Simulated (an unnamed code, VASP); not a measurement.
# Te2W: VASP beside the unnamed code, part 2 of 2

One calculation is typed for both programs; each brings its own data sets. How far apart do they land? Of the first pair: The structure shown is the start of the unnamed-code relaxation below; VASP solves that cell, so the two are compared at the walk's first step.

VASP 6.6.1 and the unnamed code.

So far. Step 4 (Differences): The forces differ by 33 meV/Å r.m.s., which is 44.3 % of the r.m.s. force of 0.074 eV/Å (both taken over all components). Where the cell holds vacuum, a pressure given here is an average over it and none of the material. Step 5 (unnamed code: relaxation, PBE with D3(BJ)): This is the run of step 2 again, met here at its other cell.

### 6. VASP: single point, PBE with D3(BJ), relaxed cell, pair 2

Level of this step: PBE with D3(BJ), no spin polarisation; plane waves and PAW (W, Te) (VASP).

The same cell, functional, mesh and smearing now go to VASP, with its own data sets.

Contents of INCAR:

```
SYSTEM = Te2W
PREC = Accurate
ENCUT = 520
EDIFF = 1E-06
NELM = 120
ISMEAR = -1
SIGMA = 0.02
LREAL = .FALSE.
ALGO = Normal
GGA = PE
IVDW = 12
NBANDS = 24
LASPH = .TRUE.
LORBIT = 11
LWAVE = .FALSE.
LCHARG = .FALSE.
ISIF = 2
LDIPOL = .TRUE.
IDIPOL = 3
DIPOL = 0.5 0.5 0.5
LVHAR = .TRUE.
GGA_COMPAT = .FALSE.
EFERMI = MIDGAP
NELMDL = -8
KPAR = 2
```

Contents of POSCAR:

```
Te2W
1.0
    3.5106633046      0.0000000000      0.0000000000
   -1.7553316523      3.0403236059      0.0000000000
    0.0000000000      0.0000000000     48.3000000000
W Te
2 4
Direct
    0.3333333333      0.6666666667      0.4270390175
    0.3333333333      0.6666666667      0.5729609825
    0.6666666667      0.3333333333      0.4647312887
    0.6666666667      0.3333333333      0.3892857305
    0.0000000000      0.0000000000      0.6107142695
    0.0000000000      0.0000000000      0.5352687113
```

Contents of KPOINTS:

```
Automatic mesh
0
Gamma
9 9 1
0 0 0
```

The projector-augmented-wave data sets are W and Te (PBE family, release 64).

Command:

```sh
$ mpirun -np 2 vasp_std
```

Numbers of over 12 decimals in the logs are rounded to 6 here.

Output:

```text
[... set-up lines as in an earlier step ...]
 entering main loop
       N       E                     dE             d eps       ncg     rms          rms(c)
DAV:   1     0.256655009068E+03    0.25666E+03   -0.11192E+04   576   0.107E+03
DAV:   2    -0.655240095827E+01   -0.26321E+03   -0.25316E+03   888   0.184E+02
DAV:   3    -0.389019670580E+02   -0.32350E+02   -0.32056E+02   768   0.741E+01
DAV:   4    -0.402861829975E+02   -0.13842E+01   -0.13763E+01   920   0.183E+01
[...]
DAV:  27    -0.388675282331E+02   -0.22467E-05   -0.44333E-08   392   0.654E-04    0.158E-04
DAV:  28    -0.388675296862E+02   -0.14530E-05   -0.27924E-08   352   0.514E-04    0.532E-04
DAV:  29    -0.388675297538E+02   -0.67677E-07   -0.33929E-09   336   0.333E-04
   1 F= -.41610675E+02 E0= -.41610675E+02  d E =-.305656E-13
```

From OUTCAR (step 6):

```text
 Edisp (eV)   -2.74314

  Total      -0.44287    -0.44287    -0.52629     0.00000     0.00000     0.00000
  in kB      -1.37636    -1.37636    -1.63560     0.00000     0.00000     0.00000
  external pressure =       -1.46 kB  Pullay stress =        0.00 kB

 POSITION                                       TOTAL-FORCE (eV/Angst)
 -----------------------------------------------------------------------------------
     -0.00000      2.02688     20.62598         0.000000      0.000000      0.006106
     -0.00000      2.02688     27.67402        -0.000000     -0.000000     -0.006106
      1.75533      1.01344     22.44652        -0.000000      0.000000     -0.077951
      1.75533      1.01344     18.80250         0.000000     -0.000000      0.067699
      0.00000      0.00000     29.49750        -0.000000      0.000000     -0.067699
      0.00000      0.00000     25.85348         0.000000     -0.000000      0.077951
 -----------------------------------------------------------------------------------
    total drift:                                0.000000     -0.000000      0.000017

  FREE ENERGIE OF THE ION-ELECTRON SYSTEM (eV)
  ---------------------------------------------------
  free  energy   TOTEN  =       -41.6106745073 eV

  energy  without entropy=      -41.6106745073  energy(sigma->0) =      -41.61067451

[... 1 part as in an earlier step ...]

[... 2 further parts left out ...]
[key lines of the parts left out:]
E-fermi :  -0.6323
```

### 7. Side by side

What differs besides the data sets and the points named for the pairs above, as far as they apply: the data sets hold 92 valence electrons in the unnamed code (on its PAW soft_1 files) and 36 in VASP. Total energies have different zeros and are not compared.

Both answers:

```tsv
quantity	unnamed code	VASP	difference
gap on the k mesh (eV)	1.180	1.169	+0.011
```

Forces (eV/Å; atoms numbered as in POSCAR):

```tsv
atom	unnamed code x, y, z	VASP x, y, z
W1	0.000, 0.000, 0.006	0.000, 0.000, 0.006
W2	0.000, 0.000, -0.006	0.000, 0.000, -0.006
Te3	0.000, 0.000, -0.009	0.000, 0.000, -0.078
Te4	0.000, 0.000, -0.003	0.000, 0.000, 0.068
Te5	0.000, 0.000, 0.003	0.000, 0.000, -0.068
Te6	0.000, 0.000, 0.009	0.000, 0.000, 0.078
```

The forces differ by 33 meV/Å r.m.s., where the r.m.s. force is 0.004 eV/Å in the unnamed code and 0.034 eV/Å in VASP: the atoms lie near their places of rest in the unnamed code, so a percentage would say little (all taken over all components). A gap on the mesh is an upper bound, since the band edges may lie between its points; neither run holds spin-orbit coupling, which can move the band edges of a compound of W. Where the cell holds vacuum, a pressure given here is an average over it and none of the material.

### 8. The unnamed code: relaxation, PBE with D3(BJ)

The two programs are compared at the cell with which this relaxation starts, whose forces are those of its first step.

The structure compared here is the start of the unnamed-code relaxation; VASP solves that cell, so the two are compared at the walk's first step.

Contents of input.yaml:

```yaml
crystal:
  lattice:
    - [3.55, 0.0, 0.0]
    - [-1.775, 3.0743901834, 0.0]
    - [0.0, 0.0, 48.3]
  atoms:
    - { symbol: W, position: [0.3333333333, 0.6666666667, 0.4283643893] }
    - { symbol: Te, position: [0.6666666667, 0.3333333333, 0.4658385093] }
    - { symbol: Te, position: [0.6666666667, 0.3333333333, 0.3908902692] }
    - { symbol: W, position: [0.0, 0.0, 0.5716356107] }
    - { symbol: Te, position: [0.3333333333, 0.6666666667, 0.6091097308] }
    - { symbol: Te, position: [0.3333333333, 0.6666666667, 0.5341614907] }
  periodic: [true, true, false]
kpoints:
  mp_grid: { grid: [9, 9, 1] }
hamiltonian:
  xc: pbe
  dispersion: d3bj
  pseudopotentials: { kind: paw, paw: { folder: soft_1 } }
scf:
  occupations: { method: fermi_dirac, width: 0.02 }
relax:
  f_tol: 0.01
  max_steps: 100
  cell: {}
output:
  write_density: true
  write_potential: true
  elf: true
  volumetric_format: npy
```

Command:

```sh
$ dft run input.yaml --threads 8 --pin off --max-ram 17510MiB --backend cpu --events-out ev --progress --plain --runs-dir out
```

Output:

```text
[...]
Crystal: 6 atoms, lattice volume = 527.150 Å³
Basis set: ecut = 420 eV, 10187 PW (Γ), exchange–correlation on 48×48×648 points (8 copies of the dense FFT grid, shifted against one another)
Bands: 56, of which v1, the nominal top of the filled ones, is band 46 counted from 1 (45 counted from 0)
Symmetry: 6 space group operations
[...]
k-points: 12 of 81 (time reversal used)
[...]
- [3.509240, 0.0, 0]
    - [-1.754620, 3.039091, 0]
    - [0, 0, 48.3]
  atoms:
    - { symbol: W, position: [0.333333, 0.666667, 0.428632] }
    - { symbol: Te, position: [0.666667, 0.333333, 0.466387] }
    - { symbol: Te, position: [0.666667, 0.333333, 0.390912] }
    - { symbol: W, position: [-1.881296680804257e-17, -2.467162276908891e-17, 0.571329] }
    - { symbol: Te, position: [0.333333, 0.666667, 0.609091] }
    - { symbol: Te, position: [0.333333, 0.666667, 0.533650] }
[key lines of the parts left out:]
SCF converged after 8 iterations
Free energy (F): -48695.128067 eV
Fermi energy:    -4.049942 eV
P = ½ c Tr σ = 0.0203 N/m
```

It took 46 s on 8 threads of Intel Xeon at 2.80GHz (Skylake/Cascade Lake), shared host; peak memory 1.5 GiB.

### 9. VASP: single point, PBE with D3(BJ), start cell, pair 3

The same cell, functional, mesh and smearing now go to VASP, with its own data sets.

INCAR is that of step 6.

Contents of POSCAR:

```
Te2W
1.0
    3.5500000000      0.0000000000      0.0000000000
   -1.7750000000      3.0743900000      0.0000000000
    0.0000000000      0.0000000000     48.3000000000
W Te
2 4
Direct
    0.3333332791      0.6666665582      0.4283643892
    0.0000000000      0.0000000000      0.5716356108
    0.6666667209      0.3333334418      0.4658385093
    0.6666667209      0.3333334418      0.3908902692
    0.3333332791      0.6666665582      0.6091097308
    0.3333332791      0.6666665582      0.5341614907
```

KPOINTS is that of step 6.

Command:

```sh
$ mpirun -np 2 vasp_std
```

Output:

```text
[... set-up lines as in an earlier step ...]
 entering main loop
       N       E                     dE             d eps       ncg     rms          rms(c)
DAV:   1     0.250042436151E+03    0.25004E+03   -0.11134E+04   600   0.106E+03
DAV:   2    -0.765216080801E+01   -0.25769E+03   -0.24986E+03   904   0.184E+02
DAV:   3    -0.389390248657E+02   -0.31287E+02   -0.31027E+02   736   0.717E+01
DAV:   4    -0.403702822668E+02   -0.14313E+01   -0.14243E+01   952   0.181E+01
[...]
DAV:  28    -0.389170487735E+02   -0.13494E-05   -0.13560E-08   360   0.443E-04    0.269E-04
DAV:  29    -0.389170507583E+02   -0.19848E-05   -0.38792E-08   384   0.490E-04    0.286E-04
DAV:  30    -0.389170508736E+02   -0.11532E-06   -0.39047E-09   336   0.273E-04
   1 F= -.41630972E+02 E0= -.41630972E+02  d E =-.310769E-11
```

Hardware: 2 MPI ranks of Intel Xeon Platinum 8488C (Sapphire Rapids), shared host.

Parts of OUTCAR (step 9):

```text
 Edisp (eV)   -2.71392

  Total      -2.28412    -2.28412    -1.05746    -0.00000    -0.00000     0.00000
  in kB      -6.94217    -6.94217    -3.21394    -0.00000    -0.00000     0.00000
  external pressure =       -5.70 kB  Pullay stress =        0.00 kB

 POSITION                                       TOTAL-FORCE (eV/Angst)
 -----------------------------------------------------------------------------------
      0.00000      2.04959     20.69000        -0.000000      0.000000     -0.012255
      0.00000      0.00000     27.61000        -0.000000      0.000000     -0.048345
      1.77500      1.02480     22.50000         0.000000     -0.000000     -0.079241
      1.77500      1.02480     18.88000        -0.000000      0.000000      0.126867
      0.00000      2.04959     29.42000         0.000000      0.000000     -0.107415
      0.00000      2.04959     25.80000         0.000000      0.000000      0.120388
 -----------------------------------------------------------------------------------
    total drift:                                0.000000      0.000011      0.000483

  FREE ENERGIE OF THE ION-ELECTRON SYSTEM (eV)
  ---------------------------------------------------
  free  energy   TOTEN  =       -41.6309722095 eV

  energy  without entropy=      -41.6309722095  energy(sigma->0) =      -41.63097221

[... 2 parts as in an earlier step ...]

[... 1 further part left out ...]
[key lines of the parts left out:]
E-fermi :  -0.7704
```

### 10. Comparison

What differs besides the data sets and the points named for the pairs above, as far as they apply: the data sets hold 92 valence electrons in the unnamed code (on its PAW soft_1 files) and 36 in VASP. Total energies have different zeros and are not compared.

Forces (eV/Å; atoms numbered as in POSCAR):

```tsv
atom	unnamed code x, y, z	VASP x, y, z
W1	0.000, 0.000, -0.011	0.000, 0.000, -0.012
W2	0.000, 0.000, -0.048	0.000, 0.000, -0.048
Te3	0.000, 0.000, -0.012	0.000, 0.000, -0.079
Te4	0.000, 0.000, 0.055	0.000, 0.000, 0.127
Te5	0.000, 0.000, -0.037	0.000, 0.000, -0.107
Te6	0.000, 0.000, 0.052	0.000, 0.000, 0.120
```

The forces differ by 33 meV/Å r.m.s., which is 61.6 % of the r.m.s. force of 0.053 eV/Å (both taken over all components). Where the cell holds vacuum, a pressure given here is an average over it and none of the material.

### 11. Results

| Quantity | Value |
| --- | --- |
| r.m.s. force difference (single point, PBE with D3(BJ), start cell, pair 1) | 33 meV/Å |
| r.m.s. force difference (single point, PBE with D3(BJ), relaxed cell, pair 2) | 33 meV/Å |
| r.m.s. force difference (single point, PBE with D3(BJ), start cell, pair 3) | 33 meV/Å |

**Reading.** The r.m.s. force difference is 33 meV/Å (single point, PBE with D3(BJ), relaxed cell, pair 2), beyond the 12 meV/Å picked in this series as the mark of a large difference. The data sets hold unlike numbers of valence electrons (92 in the unnamed code and 36 in VASP), so part of the differences may come from the potentials. What causes the difference of the single point, PBE with D3(BJ), start cell, pair 1 pair stays open here. What causes the difference of the single point, PBE with D3(BJ), relaxed cell, pair 2 pair stays open here. What causes the difference of the single point, PBE with D3(BJ), start cell, pair 3 pair stays open here. How closely two codes agree says nothing of how well the functional describes the real material.

[Lines on the potential files, build, host, timing and source positions are cut from VASP's logs without a mark.]

[Logs are printed without paths, hosts, clocks, repeated set-up lines and the standing remarks that a program may print on its own settings, such as how far it seeks lower states.]

[Hosts, paths, dates, database ids (printed as entryN), source tags and the programs' standing remarks are cut or masked in the printed files.]

[VASP runs that did not converge can be left out without a line of their own.]
